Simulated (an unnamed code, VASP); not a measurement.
# Cross-check of SiO2 (amorphous SiO2) between VASP and the unnamed code

One calculation is typed for both programs; each brings its own data sets. How far apart do they land? Of the first pair: The cell is taken from a series of runs on this material, whose earlier steps may have relaxed, scaled, displaced or heated it; both programs get it as it stands.

Method: plane waves, with VASP 6.6.1 beside it; PBE, in the unnamed code.

## Step 1: The starting structure

The cell holds 96 atoms: 32 Si and 64 O. Cell: a = 10.923 Å, b = 10.923 Å, c = 10.923 Å, α = 90.0°, β = 90.0°, γ = 90.0°. As first built, before any earlier steps moved the atoms or strained the cell (in the runner's words): 96 atoms (32 Si, 64 O) placed at random at 2.45 g/cm^3, melted at 5000 K for 10 ps at fixed volume with the Vashishta potential (Vashishta, Kalia, Rino and Ebbsjo, Phys. Rev. B 41, 12197 (1990)). Quenched from 5000 K to 300 K at 50 K/ps and fixed volume, held 5 ps, then minimised at fixed cell.

## Step 2: VASP: single point, PBE, pair 1

With cell and atoms fixed, the geometry can't cause a difference; cores, projectors, grids and the points listed under the comparison can.

Lines of VASP's logs that name or quote its potential files are left out.

INCAR

```
SYSTEM = SiO2
PREC = Accurate
ENCUT = 520
EDIFF = 1E-06
NELM = 120
ISMEAR = -1
SIGMA = 0.025
LREAL = Auto
ALGO = Normal
GGA = PE
NBANDS = 328
LORBIT = 11
LWAVE = .FALSE.
LCHARG = .FALSE.
ISIF = 2
LASPH = .TRUE.
GGA_COMPAT = .FALSE.
EFERMI = MIDGAP
NCORE = 2
```

POSCAR

```
SiO2
1.0
   10.9227000000      0.0000000000      0.0000000000
    0.0000000000     10.9227000000      0.0000000000
    0.0000000000      0.0000000000     10.9227000000
Si O
32 64
Direct
    0.7074000000      0.5648400000      0.6980400000
    0.4794700000      0.5845400000      0.4327200000
    0.2592100000      0.4857400000      0.3457600000
    0.4336700000      0.5036500000      0.7033200000
    0.1882400000      0.3335600000      0.7222800000
    0.4036300000      0.0814800000      0.0201100000
    0.7465900000      0.7284600000      0.9261300000
    0.2916000000      0.9662900000      0.4635000000
    0.8643300000      0.4009200000      0.2902200000
    0.5097500000      0.3403700000      0.0861300000
    0.0555700000      0.7666800000      0.1923200000
    0.2410900000      0.2380100000      0.4519200000
    0.6581000000      0.7623100000      0.5146300000
    0.5559200000      0.8700000000      0.0890000000
    0.9178100000      0.3897700000      0.7892700000
    0.6062600000      0.3388300000      0.3624800000
    0.8955500000      0.9751100000      0.9105000000
    0.1719900000      0.0799300000      0.8469000000
    0.8521400000      0.1237700000      0.6800400000
    0.1230700000      0.6351000000      0.9537100000
    0.0742100000      0.9705500000      0.6179400000
    0.7001800000      0.9540800000      0.3341400000
    0.2347800000      0.4169200000      0.0876600000
    0.3139200000      0.8988500000      0.1948300000
    0.5999200000      0.1245100000      0.5349300000
    0.0278900000      0.5949800000      0.4320900000
    0.0820000000      0.2225200000      0.2160100000
    0.7721800000      0.4631900000      0.0276000000
    0.4778200000      0.9175800000      0.6638100000
    0.3222600000      0.7354800000      0.8009300000
[... 60 atom lines left out ...]
    0.4193600000      0.5527000000      0.5647500000
    0.3170400000      0.1123900000      0.4632700000
    0.8026600000      0.4629400000      0.1721400000
    0.3360600000      0.0382200000      0.1454600000
    0.5750300000      0.4798700000      0.3919600000
    0.6002600000      0.8437100000      0.6240400000
```

KPOINTS

```
Automatic mesh
0
Gamma
1 1 1
0 0 0
```

PAW data sets: Si and O (PBE family, release 64).

Command:

```bash
$ mpirun -np 8 vasp_gam
```

Numbers of over 12 decimals in the logs are rounded to 6 here.

Log:

```text
[banner, memory and clock lines left out]
running    8 mpi-ranks, on    1 nodes
[...]
LDA part: xc-table for (Slater+PW92), standard interpolation
 POSCAR, INCAR and KPOINTS ok, starting setup
[...]
entering main loop
       N       E                     dE             d eps       ncg     rms          rms(c)
DAV:   1     0.466858729829E+04    0.46686E+04   -0.30507E+05   672   0.152E+03
DAV:   2    -0.455113863813E+03   -0.51237E+04   -0.49666E+04   808   0.374E+02
DAV:   3    -0.845966069823E+03   -0.39085E+03   -0.38851E+03   792   0.111E+02
DAV:   4    -0.853546705769E+03   -0.75806E+01   -0.75528E+01   792   0.166E+01
[...]
DAV:  16    -0.750051541345E+03    0.19529E-04   -0.36314E-05   856   0.295E-02    0.108E-02
DAV:  17    -0.750051543808E+03   -0.24637E-05   -0.37881E-05   776   0.149E-02    0.135E-02
DAV:  18    -0.750051542817E+03    0.99104E-06   -0.24154E-06   552   0.413E-03
   1 F= -.75005154E+03 E0= -.75005154E+03  d E =0.000000E+00
```

OUTCAR, selected parts (step 2):

```text
  Total       17.3231918     41.5950310     33.6373230    -22.0011174     10.0277862     13.8249842
  in kB       21.2984735     51.1401524     41.3563299    -27.0498776     12.3289370     16.9975062
  external PRESSURE =      37.9316520 kB  Pullay stress =       0.0000000 kB

 POSITION                                       TOTAL-FORCE (eV/Angst)
 -----------------------------------------------------------------------------------
      7.72672      6.16958      7.62448        -0.399155      0.075165      0.531932
      5.23711      6.38476      4.72647         0.338669     -0.792978      0.841872
      2.83127      5.30559      3.77663        -0.185133     -0.498781      0.280573
      4.73685      5.50122      7.68215        -0.317623      0.090174     -0.363317
      2.05609      3.64338      7.88925         0.426136     -0.317093     -0.259853
      4.40873      0.88998      0.21966         0.107651     -0.291884      0.342579
      8.15478      7.95675     10.11584         0.065832      0.041215     -0.013388
      3.18506     10.55450      5.06267         0.147661      0.095379      0.183649
      9.44082      4.37913      3.16999         0.270661     -0.021728     -0.228083
      5.56785      3.71776      0.94077         0.635307     -0.053807      0.263932
      0.60697      8.37422      2.10065         0.308640      0.243422      0.617839
      2.63335      2.59971      4.93619        -0.688693      0.140708      0.080001
[...]
9.28976      0.31916      0.44128        -0.854218      0.538479      0.030139
[...]
-----------------------------------------------------------------------------------
    total drift:                               -0.062395     -0.010101     -0.002588

  FREE ENERGIE OF THE ION-ELECTRON SYSTEM (eV)
  ---------------------------------------------------
  free  energy   TOTEN  =      -750.0515428171 eV

  energy  without entropy=     -750.0515428171  energy(sigma->0) =     -750.05154282

[... 3 further parts left out ...]
[key lines of the parts left out:]
E-fermi :   3.2702
```

The run ends at a pressure of 3.79 GPa, with forces up to 1.6 eV/Å.

## Step 3: unnamed code: single point, PBE, pair 1

The unnamed code runs on its default PAW (the set named soft_2) files.

The same cell, functional, mesh and smearing now go to the unnamed code, which takes its cutoff from its data sets.

input.yaml

```yaml
crystal:
  lattice:
    - [10.9227, 0.0, 0.0]
    - [0.0, 10.9227, 0.0]
    - [0.0, 0.0, 10.9227]
  atoms:
    - { symbol: Si, position: [0.7074, 0.56484, 0.69804] }
    - { symbol: Si, position: [0.47947, 0.58454, 0.43272] }
    - { symbol: Si, position: [0.25921, 0.48574, 0.34576] }
    - { symbol: Si, position: [0.43367, 0.50365, 0.70332] }
    - { symbol: Si, position: [0.18824, 0.33356, 0.72228] }
    - { symbol: Si, position: [0.40363, 0.08148, 0.02011] }
    - { symbol: Si, position: [0.74659, 0.72846, 0.92613] }
    - { symbol: Si, position: [0.2916, 0.96629, 0.4635] }
    - { symbol: Si, position: [0.86433, 0.40092, 0.29022] }
    - { symbol: Si, position: [0.50975, 0.34037, 0.08613] }
    - { symbol: Si, position: [0.05557, 0.76668, 0.19232] }
    - { symbol: Si, position: [0.24109, 0.23801, 0.45192] }
    - { symbol: Si, position: [0.6581, 0.76231, 0.51463] }
    - { symbol: Si, position: [0.55592, 0.87, 0.089] }
    - { symbol: Si, position: [0.91781, 0.38977, 0.78927] }
    - { symbol: Si, position: [0.60626, 0.33883, 0.36248] }
    - { symbol: Si, position: [0.89555, 0.97511, 0.9105] }
    - { symbol: Si, position: [0.17199, 0.07993, 0.8469] }
    - { symbol: Si, position: [0.85214, 0.12377, 0.68004] }
    - { symbol: Si, position: [0.12307, 0.6351, 0.95371] }
    - { symbol: Si, position: [0.07421, 0.97055, 0.61794] }
    - { symbol: Si, position: [0.70018, 0.95408, 0.33414] }
    - { symbol: Si, position: [0.23478, 0.41692, 0.08766] }
    - { symbol: Si, position: [0.31392, 0.89885, 0.19483] }
    - { symbol: Si, position: [0.59992, 0.12451, 0.53493] }
    - { symbol: Si, position: [0.02789, 0.59498, 0.43209] }
    - { symbol: Si, position: [0.082, 0.22252, 0.21601] }
    - { symbol: Si, position: [0.77218, 0.46319, 0.0276] }
    - { symbol: Si, position: [0.47782, 0.91758, 0.66381] }
    - { symbol: Si, position: [0.32226, 0.73548, 0.80093] }
[... 60 atom lines left out ...]
    - { symbol: O, position: [0.41936, 0.5527, 0.56475] }
    - { symbol: O, position: [0.31704, 0.11239, 0.46327] }
    - { symbol: O, position: [0.80266, 0.46294, 0.17214] }
    - { symbol: O, position: [0.33606, 0.03822, 0.14546] }
    - { symbol: O, position: [0.57503, 0.47987, 0.39196] }
    - { symbol: O, position: [0.60026, 0.84371, 0.62404] }
kpoints:
  mp_grid: { grid: [1, 1, 1] }
hamiltonian:
  xc: pbe
scf:
  occupations: { method: fermi_dirac, width: 0.025 }
output:
  forces: true
```

Command:

```bash
$ dft run input.yaml --threads 4 --pin off --max-ram 8192MiB --backend cpu --events-out ev --progress --plain --runs-dir out
```

Log:

```text
Engine: dft, aarch64-unknown-linux-gnu
Pseudopotentials: kind: paw
Pseudopotential: Si, paw, valence charge 4, recommended cutoff 420 eV (normal), Si.paw
Pseudopotential: O, paw, valence charge 6, recommended cutoff 420 eV (normal), O.paw
Functional definition: PBE
  parameter kappa = 0.804
  parameter beta = 0.066725
  exchange = pbe_x(kappa = kappa, mu = beta*pi^2/3)
  correlation = pbe_c(beta = beta)
Crystal: 96 atoms, lattice volume = 1303.137 Å³
Basis set: ecut = 420 eV, 25533 PW (Γ), exchange–correlation on 150×150×150 points (8 copies of the dense FFT grid, shifted against one another)
Bands: 352, of which v1, the nominal top of the filled ones, is band 256 counted from 1 (255 counted from 0)
Symmetry: 1 space group operations
Space group: P1 (ITA 1), of the structure as read, at distance tolerance 1.1e-4 Å
k-points: 1
Non-local potential: Si, projectors of the file, l = 0: 2, l = 1: 2, l = 2: 2
Non-local potential: O, projectors of the file, l = 0: 2, l = 1: 2, l = 2: 1
PAW form: soft (Blöchl's): semilocal exchange-correlation on the pseudo side does not see the compensation charge
PAW one-centre angular grid: Si, 110 points (default); XC on 64 Gauss nodes
PAW one-centre angular grid: O, 110 points (default); XC on 64 Gauss nodes
Initial density: superposition of atomic densities (neutral atoms: chi_scale 0, normalization atom), corrected by the library's trained network
Initial wavefunctions: pseudopotential atomic-orbital guess
Functional: x = pbe(κ = 0.804, μ = 0.219515), c = pbe(β = 0.066725)
SCF iter   1: F=—  HF=-56761.665248 eV  |F-HF|=—  |Δ(HF+E_count)|=         —  Δρ=1.87e-3  dr2=5.00e-2  ethr=1.77e-3  ⟨swp⟩=7.0  Hψ=1704  notcnv=0  defer=49
preconditioner: auto → Resta (q_TF=auto, 2.335 Å⁻¹)  ε∞=3.0  [insulator: Δε(μ)=5.237 eV  Ē_g=16.553 eV  σ=0.025 eV  W_gap=1.00  n_scr=256 (ndim 8)  ℏωp=23.3 eV  f_vac=0.182  D(μ)=0.00/eV (n_scr^D=0)  ε∞_Penn≈3.0]
SCF iter   2: F=—  HF=-56761.672877 eV  |F-HF|=—  |Δ(HF+E_count)|=   7.63e-3  Δρ=9.24e-4  dr2=1.11e-2  ethr=9.77e-6  ⟨swp⟩=2.0  Hψ=597  notcnv=0  defer=88
SCF iter   3: F=—  HF=-56761.675964 eV  |F-HF|=—  |Δ(HF+E_count)|=   3.09e-3  Δρ=3.76e-4  dr2=2.60e-3  ethr=2.17e-6  ⟨swp⟩=2.0  Hψ=465  notcnv=0  defer=33
automatic band count: iteration 3 solves 297 bands in place of 352: the levels show a gap, and the empty bands left out lie too high to hold charge; the band table lists the bands solved (type scf.n_extra_bands for more)
SCF iter   4: F=—  HF=-56761.675954 eV  |F-HF|=—  |Δ(HF+E_count)|=   9.78e-6  Δρ=1.10e-4  dr2=2.02e-4  ethr=5.08e-7  ⟨swp⟩=2.0  Hψ=457  notcnv=0  defer=33
SCF iter   5: F=—  HF=-56761.675956 eV  |F-HF|=—  |Δ(HF+E_count)|=   2.07e-6  Δρ=6.62e-5  dr2=4.47e-5  ethr=3.95e-8  ⟨swp⟩=2.0  Hψ=458  notcnv=0  defer=33
SCF iter   6: F=—  HF=-56761.673615 eV  |F-HF|=—  |Δ(HF+E_count)|=   2.34e-3  Δρ=1.83e-5  dr2=3.68e-6  ethr=8.74e-9  ⟨swp⟩=3.0  Hψ=552  notcnv=0  defer=33
SCF iter   7: F=—  HF=-56761.673616 eV  |F-HF|=—  |Δ(HF+E_count)|=   6.74e-7  Δρ=5.38e-6  dr2=4.11e-7  ethr=7.20e-10  ⟨swp⟩=2.0  Hψ=458  notcnv=0  defer=33
SCF iter   8: F=—  HF=-56761.673616 eV  |F-HF|=—  |Δ(HF+E_count)|=   1.94e-7  Δρ=4.33e-6  dr2=1.84e-7  ethr=1.95e-11  ⟨swp⟩=4.0  Hψ=1007  notcnv=0
SCF iter   9: F=-56761.673616 eV  HF=-56761.673616 eV  |F-HF|=1.45e-9  |Δ(HF+E_count)|=   3.98e-8  Δρ=7.71e-7  dr2=7.42e-9  ethr=1.95e-11  ⟨swp⟩=4.0  Hψ=1005  notcnv=0
SCF 1 converged in 9 iterations: F = -56761.673616 eV  dr2 = 7.42e-9
  greatest PAW one-centre occupation: 0.869 electrons in one spin orbital (limit 2), on the O atom at site 41 (counted from 0), in its partial waves of l = 0
SCF converged after 9 iterations
Free energy (F): -56761.673616 eV
Harris-Foulkes:  -56761.673616 eV  (|F-HF|=1.45e-9)
Internal energy: -56761.673616 eV  (E = F + TS)
E sigma→0 (E₀):  -56761.673616 eV
Fermi energy:    4.609005 eV
--- Per-component energies (eV) ---
  E_band       = -2528.834633
  E_kinetic    = 12884.616549
  E_local      = -36055.809144  (includes V_loc(G=0)·N_el)
  E_nonlocal   = 3844.790443
  E_hartree    = 13417.937341
  E_xc         = -6535.949000
  E_vxc        = -7586.860211  (∫ρ·V_xc dr)
  E_paw        = -26600.339692  (= ΣΔE_a)
  E_vpaw       = -2451.615060  (= ΣTr[D̂ρ^β])
  E_aug_tail   = 0.165232  (compensation charges beyond the density's cutoff)
  E_ewald      = -17717.085345
  E_smearing   = -0.000000  (= −TS)
  E_closure    = -0.000000  (closes the sum)
  Σ components = -56761.673616   (vs F -56761.673616, Δ=0.00e0)
--- Forces (eV/Å), atoms counted from 1 ---
  atom   1  Si    -0.42214020     0.10434473     0.54688664
  atom   2  Si     0.32868012    -0.82001974     0.86223104
  atom   3  Si    -0.18620413    -0.51118683     0.27922228
  atom   4  Si    -0.30858896     0.14403221    -0.39335232
  atom   5  Si     0.41556684    -0.34167895    -0.27077847
  atom   6  Si     0.10085590    -0.33184946     0.40287760
  atom   7  Si     0.06067894     0.02172565    -0.02040348
  atom   8  Si     0.12091633     0.12960914     0.20287580
  atom   9  Si     0.25927649    -0.03057839    -0.24649396
  atom  10  Si     0.61659159    -0.05844284     0.29079935
  atom  11  Si     0.32469479     0.25739346     0.60425225
  atom  12  Si    -0.68968798     0.15619578     0.05096004
  atom  13  Si    -0.57647141     0.06324223     0.47206029
  atom  14  Si    -0.00635127     0.44659743     0.59266654
  atom  15  Si    -0.28107119    -0.73813817     0.11546936
  atom  16  Si    -0.02974116     0.36925651    -0.67002606
  atom  17  Si     1.03942137     0.19115307    -0.17874416
  atom  18  Si    -0.79973927    -0.36584286     0.21770570
  atom  19  Si    -0.02136240     0.53196752     0.26008159
  atom  20  Si     0.59964701     0.54514533    -0.34504039
  atom  21  Si     0.17367580     0.05105117     0.39671852
  atom  22  Si    -0.78181590    -0.30015753    -0.66285714
  atom  23  Si     0.34823403    -0.20435064     0.46780303
  atom  24  Si     0.11517504     0.32790850    -0.57858789
[...]
atom  89  O      0.01231012    -0.00268947     0.18620007
  atom  90  O     -0.05381628    -0.14626338     0.95060215
  atom  91  O     -0.38854675    -0.09591443    -0.13678566
  atom  92  O      0.87831054     0.39341199     0.11745441
  atom  93  O      0.04309148     0.34093404    -0.40265952
  atom  94  O     -0.69607837     0.67654834     0.58229294
  atom  95  O      0.34959921    -0.02538933     0.04093598
  atom  96  O      0.35922144     0.03248545     0.62730501
  max |Σ_I F_I| component: 6.05e-5 eV/Å
```

Elapsed: 14 s, on 4 threads of Arm Neoverse V1, shared host; peak memory 1.5 GiB.

## Step 4: Side by side

Known differences besides the potentials themselves: the cutoff is 420 eV in the unnamed code and 520 eV in VASP (PREC = Accurate, projectors in real space). Total energies have different zeros and are not compared.

The two programs side by side:

```
              quantity  unnamed  VASP  difference
gap on the k mesh (eV)   5.210  5.204      +0.006
```

Forces on 9 of the 96 atoms, those with the largest forces and the largest differences (eV/Å; atoms numbered as in POSCAR):

```
atom         unnamed x, y, z            VASP x, y, z
 Si6    0.101, -0.332, 0.403    0.108, -0.292, 0.343
Si14    -0.006, 0.447, 0.593     0.041, 0.401, 0.584
Si32     1.306, 0.144, 0.041     1.244, 0.105, 0.022
 O42    0.013, 1.115, -1.073    0.013, 1.126, -1.089
 O43     0.516, 0.652, 0.976     0.511, 0.665, 0.986
 O48  -0.159, -1.396, -0.046  -0.165, -1.407, -0.053
 O57   -1.199, -0.659, 0.154   -1.198, -0.659, 0.152
 O62    0.642, 0.456, -1.092    0.653, 0.459, -1.102
 O77   -0.563, 0.573, -1.078   -0.566, 0.582, -1.084
```

The forces differ by 16 meV/Å r.m.s., which is 3.4 % of the r.m.s. force of 0.453 eV/Å (both taken over all components). A gap on the mesh is an upper bound, since the band edges may lie between its points.

## Step 5: unnamed code: relaxation, PBE

The two programs are compared at the cell with which this relaxation starts, whose forces are those of its first step.

The structure compared here is the start of the unnamed-code relaxation; VASP solves that cell, so the two are compared at the walk's first step.

input.yaml, as its differences from that of step 3:

```diff
@@ -51 +51,4 @@
   forces: true
+relax:
+  f_tol: 0.04
+  max_steps: 250
```

Log:

```text
[...]
Crystal: 96 atoms, lattice volume = 1303.137 Å³
Basis set: ecut = 420 eV, 25533 PW (Γ), exchange–correlation on 150×150×150 points (8 copies of the dense FFT grid, shifted against one another)
Bands: 352, of which v1, the nominal top of the filled ones, is band 256 counted from 1 (255 counted from 0)
Symmetry: 1 space group operations
[...]
k-points: 1
[...]
SCF iter   1: F=—  HF=-56761.665249 eV  |F-HF|=—  |Δ(HF+E_count)|=         —  Δρ=1.87e-3  dr2=5.00e-2  ethr=1.77e-3  ⟨swp⟩=7.0  Hψ=1704  notcnv=0  defer=49
[...]
- { symbol: O, position: [0.756892, 0.321368, 0.361919] }
    - { symbol: O, position: [0.058130, 0.415645, 0.751560] }
    - { symbol: O, position: [0.846715, 0.031216, 0.042860] }
    - { symbol: O, position: [0.629017, 0.403205, 0.018134] }
    - { symbol: O, position: [0.819729, 0.030387, 0.797997] }
    - { symbol: O, position: [0.176055, 0.280201, 0.107541] }
    - { symbol: O, position: [0.409434, 0.619697, 0.795971] }
[...]
- { symbol: O, position: [0.799059, 0.464721, 0.174454] }
    - { symbol: O, position: [0.334319, 0.040712, 0.147403] }
    - { symbol: O, position: [0.577616, 0.478012, 0.392284] }
    - { symbol: O, position: [0.601009, 0.842611, 0.622879] }
```

It took 39 s on 4 threads of Arm Neoverse V1, shared host; peak memory 1.5 GiB.

(Continued in part 2 of 2.)

[Lines on the potential files, build, host, timing and source positions are cut from VASP's logs without a mark.]

[Logs are printed without paths, hosts, clocks, repeated set-up lines and the standing remarks that a program may print on its own settings, such as how far it seeks lower states.]

[Hosts, paths, dates, database ids (printed as entryN), source tags and the programs' standing remarks are cut or masked in the printed files.]

[VASP runs that did not converge can be left out without a line of their own.]
